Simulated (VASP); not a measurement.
These are r2SCAN meta-GGA, VASP's PBE PAW potentials (set 64) (plane waves; VASP) values and carry that method's errors.

VASP input:

### INCAR
```
# general
SYSTEM =SnS2
PREC   =Accurate
ENCUT  =480   # plane-wave cut-off (eV)
LREAL  =.FALSE.
LASPH  =.TRUE.   # aspherical one-centre terms

# electronic loop
EDIFF  =1E-7   # SCF stop (eV)
NELM   =100   # most electronic steps
ALGO   =Normal
LMAXMIX=4   # l cut-off of mixed one-centre charges
LMIXTAU=.TRUE.

# smearing
ISMEAR =0   # Gaussian
SIGMA  =0.05

# functional
METAGGA=R2SCAN

# ions
ISIF   =2

# output
LWAVE  =.FALSE.
LCHARG =.FALSE.
```

KPOINTS:
```
K-points
0
Gamma
6 6 4
0 0 0
```

POSCAR:
```
SnS2
1
    1.8359460514    -3.1799521219     0.0000000000
    1.8359460514     3.1799521219     0.0000000000
    0.0000000000     0.0000000000     6.2185826746
Sn S
1 2
Direct
  0.0000000000   0.0000000000   0.0000000000
  0.3333330000   0.6666670000   0.2350064284
  0.6666670000   0.3333330000   0.7649935716
```

POTCAR, in this order: Sn_d S (PBE.64 set). Program: vasp_std.

Output of the run:

### OSZICAR
```
       N       E                     dE             d eps       ncg     rms          rms(c)
DAV:   1     0.168249069843E+03    0.16825E+03   -0.12429E+04   817   0.170E+03
DAV:   2    -0.253291116621E+02   -0.19358E+03   -0.19105E+03   914   0.397E+02
DAV:   3    -0.466310807621E+02   -0.21302E+02   -0.20766E+02  1050   0.124E+02
DAV:   4    -0.472613217171E+02   -0.63024E+00   -0.62971E+00  1045   0.230E+01
DAV:   5    -0.472796733021E+02   -0.18352E-01   -0.18350E-01  1271   0.384E+00    0.909E+00
DAV:   6    -0.441140210624E+02    0.31657E+01   -0.20912E+00  1038   0.238E+01    0.712E+00
DAV:   7    -0.410034361769E+02    0.31106E+01   -0.89202E-01   915   0.694E+00    0.198E+00
DAV:   8    -0.422335020099E+02   -0.12301E+01   -0.10764E+00   854   0.836E+00    0.146E+00
DAV:   9    -0.419117474794E+02    0.32175E+00   -0.17527E-01   849   0.368E+00    0.697E-01
DAV:  10    -0.421196996368E+02   -0.20795E+00   -0.58087E-02   831   0.227E+00    0.454E-01
DAV:  11    -0.422240031646E+02   -0.10430E+00   -0.63824E-02   851   0.222E+00    0.655E-02
DAV:  12    -0.422249816582E+02   -0.97849E-03   -0.85735E-03  1028   0.919E-01    0.161E-01
DAV:  13    -0.422278866393E+02   -0.29050E-02   -0.17532E-03   899   0.471E-01    0.638E-02
DAV:  14    -0.422277177183E+02    0.16892E-03   -0.38753E-04   892   0.187E-01    0.329E-02
DAV:  15    -0.422280213320E+02   -0.30361E-03   -0.43464E-04   836   0.264E-01    0.689E-02
DAV:  16    -0.422280217873E+02   -0.45535E-06   -0.93494E-05   853   0.124E-01    0.260E-02
DAV:  17    -0.422280681914E+02   -0.46404E-04   -0.11908E-05  1090   0.353E-02    0.746E-03
DAV:  18    -0.422280874008E+02   -0.19209E-04   -0.18808E-05   874   0.406E-02    0.114E-02
DAV:  19    -0.422280911073E+02   -0.37065E-05   -0.21587E-06   908   0.159E-02    0.461E-03
DAV:  20    -0.422280871699E+02    0.39374E-05   -0.49850E-07   895   0.719E-03    0.206E-03
DAV:  21    -0.422280886192E+02   -0.14492E-05   -0.41291E-08   723   0.202E-03    0.323E-04
DAV:  22    -0.422280891397E+02   -0.52050E-06   -0.22887E-08   499   0.188E-03    0.773E-04
DAV:  23    -0.422280894045E+02   -0.26484E-06   -0.64030E-09   440   0.767E-04    0.394E-04
DAV:  24    -0.422280892957E+02    0.10885E-06   -0.14054E-09   431   0.365E-04    0.208E-04
DAV:  25    -0.422280894518E+02   -0.15610E-06   -0.69557E-10   429   0.352E-04    0.789E-05
DAV:  26    -0.422280894141E+02    0.37687E-07   -0.43396E-10   429   0.207E-04
   1 F= -.42228089E+02 E0= -.42228089E+02  d E =-.156776E-13
```

**OUTCAR**
```
------------------------ aborting loop because EDIFF is reached ----------------------------------------
  FORCE on cell =-STRESS in cart. coord.  units (eV):
  Direction    XX          YY          ZZ          XY          YZ          ZX
  --------------------------------------------------------------------------------------
  Total        0.0503254      0.0503254      0.0264551      0.0000000      0.0000000     -0.0000000
  in kB        1.1104427      1.1104429      0.5837372      0.0000000      0.0000000     -0.0000000
  external PRESSURE =       0.9348742 kB  Pullay stress =       0.0000000 kB
  volume of cell :       72.61
      direct lattice vectors                 reciprocal lattice vectors
     1.835946051 -3.179952122  0.000000000     0.272339157 -0.157235072  0.000000000
     1.835946051  3.179952122  0.000000000     0.272339157  0.157235072  0.000000000
     0.000000000  0.000000000  6.218582675     0.000000000  0.000000000  0.160808347
 POSITION                                       TOTAL-FORCE (eV/Angst)
 -----------------------------------------------------------------------------------
      0.00000      0.00000      0.00000        -0.000000      0.000000      0.000000
      1.83595      1.05999      1.46141        -0.000000     -0.000000      0.001126
      1.83595     -1.05999      4.75718         0.000000      0.000000     -0.001126
 -----------------------------------------------------------------------------------
    total drift:                               -0.000000      0.000000      0.000000
  FREE ENERGIE OF THE ION-ELECTRON SYSTEM (eV)
  ---------------------------------------------------
  free  energy   TOTEN  =       -42.2280894141 eV

  energy  without entropy=      -42.2280894141  energy(sigma->0) =      -42.22808941
```
(Selected blocks of OUTCAR.)

The compound is SnS2 in the 1T layered structure. It was relaxed first, which changed the volume by +7 %.
